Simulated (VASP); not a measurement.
This run uses PBE GGA with VASP's PBE PAW potentials (set 64) and plane waves.

VASP input:

POSCAR:
```
Cd31ClTe31
13.2498870
  1.0000000271   0.0000000000   0.0000000000
  0.0000000000   1.0000000271   0.0000000000
  0.0000000000   0.0000000000   1.0000000271
Cd Te Cl
31 31 1
Cart
  0.5056233331   0.0041126629   0.0041993070
  0.7421232328   0.2421951151   0.0032140419
  0.7421204646   0.0033766936   0.2421643753
  0.0002558544   0.0012025372   0.0012186488
  0.2538897298   0.2553364070   0.0032380059
  0.4923163936   0.4934494836   0.0034622549
  0.7477021813   0.7481242879   0.0019596228
  0.2553503100   0.0038457155   0.2556248261
  0.7517386394   0.5015592682   0.2492692334
  0.4920681883   0.0040634535   0.4924964383
  0.7514627889   0.2491606472   0.5015482394
  0.7476477150   0.0020602342   0.7479733673
  0.9979109414   0.4978144538   0.0015474130
  0.2501264482   0.7499364043   0.0006198787
  0.0012603830   0.2496476522   0.2496694915
  0.2534528230   0.4933265326   0.2422593628
  0.4993783864   0.7509534178   0.2497945920
  0.9980243405   0.0015250009   0.4977871687
  0.2539844493   0.2422845125   0.4924460719
  0.4991759542   0.5017231133   0.5017996308
  0.7495375437   0.7522759121   0.4994709526
  0.2502190245   0.0009763452   0.7499191672
  0.4993665387   0.2495078554   0.7514381873
  0.7493972287   0.4994321878   0.7519119334
  0.9993946178   0.7500539718   0.2504362074
  0.0025791695   0.4995843678   0.4995607258
  0.2515391282   0.7483148946   0.4973891339
  0.9992879986   0.2503182403   0.7494057333
  0.2516192219   0.4971462920   0.7483213703
  0.5003263956   0.7500761161   0.7495272484
  0.0000844234   0.7505415454   0.7502274349
  0.6123058387   0.1347469239   0.1345321322
  0.8707078721   0.3713859611   0.1252934674
  0.8706074093   0.1252795295   0.3713082673
  0.1265940142   0.1247435109   0.1251914820
  0.3835036094   0.3636482770   0.1334916185
  0.6215578930   0.6210086197   0.1257632894
  0.8733600725   0.8750870922   0.1247706120
  0.3850221585   0.1350240880   0.3625293106
  0.8749922682   0.6249195024   0.3766638750
  0.6212673114   0.1258119730   0.6210434417
  0.8748650454   0.3766339199   0.6244760086
  0.8734088286   0.1248632142   0.8749005628
  0.1242561726   0.6235044321   0.1248350050
  0.3748504745   0.8757053037   0.1244511345
  0.1264632559   0.3743068135   0.3743610923
  0.3755563350   0.6210590968   0.3715914314
  0.6238892585   0.8763249288   0.3744559309
  0.1247259644   0.1251413200   0.6229749287
  0.3755742359   0.3713836094   0.6210554096
  0.6263166560   0.6250275681   0.6248086101
  0.8746825849   0.8758741386   0.6247118053
  0.3746291489   0.1246168198   0.8762089607
  0.6240553338   0.3746552406   0.8762660571
  0.8745951701   0.6248224853   0.8754564185
  0.1252168173   0.8753655403   0.3745709802
  0.1258855144   0.6248236968   0.6249661986
  0.3746764869   0.8751702598   0.6231582412
  0.1245063991   0.3747074982   0.8747875982
  0.3746577306   0.6236442576   0.8747210864
  0.6248262269   0.8751857774   0.8750339286
  0.1249273088   0.8752141423   0.8750782527
  0.6458036102   0.3958858899   0.3959645491
```

KPOINTS:
```
Automatic mesh
0
Gamma
1 1 1
0 0 0
```

INCAR:
```
! general
SYSTEM      =  Cd31ClTe31
PREC        =  Normal
ENCUT       =  400
LREAL       =  Auto
LASPH       =  .True.
ISYM        =  0

! electronic loop
EDIFF       =  1E-6
NELM        =  100
NELMIN      =  4
ALGO        =  Fast
LMAXMIX     =  4

! smearing
ISMEAR      =  0
SIGMA       =  0.05

! functional
GGA         =  PE

! spin
ISPIN       =  2
MAGMOM      =  63*0.0476
NUPDOWN     =  3

! output
LWAVE       =  .False.
LCHARG      =  .False.
LORBIT      =  11

! other
LHYPERFINE  =  .True.
```

POTCAR, in this order: Cd Te Cl (PBE.64 set). Program: vasp_gam. Read from the step before: WAVECAR.

What will the output report for the largest plane-wave count, FFT grid (NGX, NGY, NGZ)?

```yaml
largest_plane_wave_count: 21106
FFT grid (NGX, NGY, NGZ): 70 × 70 × 70
```

The cell is a supercell with a defect, built from CdTe (zinc blende): Cl_Te-vac_Cd.
